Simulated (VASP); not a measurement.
**Al (relaxed from the A7 structure, space group R-3m): computed properties**

Calculation: PBEsol GGA, VASP's PBE PAW potentials (set 64) (plane waves; VASP).

For Al, the space group is R-3m (166), the cell is a = b = 2.822 Å, c = 7.029 Å, α = β = 90.00°, γ = 120.00° and the volume per atom is 16.16 Å³/atom. The band gap (over mesh and band path) comes out as none (metal, semimetal or under 0.01 eV). The density is 2.77 g/cm³.

```cif
data_Al2
_chemical_formula_sum 'Al2'
_space_group_name_H-M_alt 'P 1'
_space_group_IT_number 1
_cell_length_a 4.96127
_cell_length_b 4.96127
_cell_length_c 4.96127
_cell_angle_alpha 33.047
_cell_angle_beta 33.047
_cell_angle_gamma 33.047
loop_
_space_group_symop_operation_xyz
  'x, y, z'
loop_
_atom_site_label
_atom_site_type_symbol
_atom_site_fract_x
_atom_site_fract_y
_atom_site_fract_z
_atom_site_occupancy
Al1 Al 0.24998 0.24998 0.24998 1
Al2 Al 0.75002 0.75002 0.75002 1
```

The structure was generated: Al was put into the A7 type (R-3m), which need not be its known phase. It was relaxed first, which changed the volume by -11 %. The atoms moved to evenly spaced layers, so the A7 distortion is gone and what remains is nearly fcc Al, aluminium's known phase. The cell is still slightly stretched along c, which is why the space group reads R-3m and not Fm-3m; this small strain is left over from the relaxation and doesn't mark a separate phase. Symmetry was kept, so distortions that lower it aren't found.
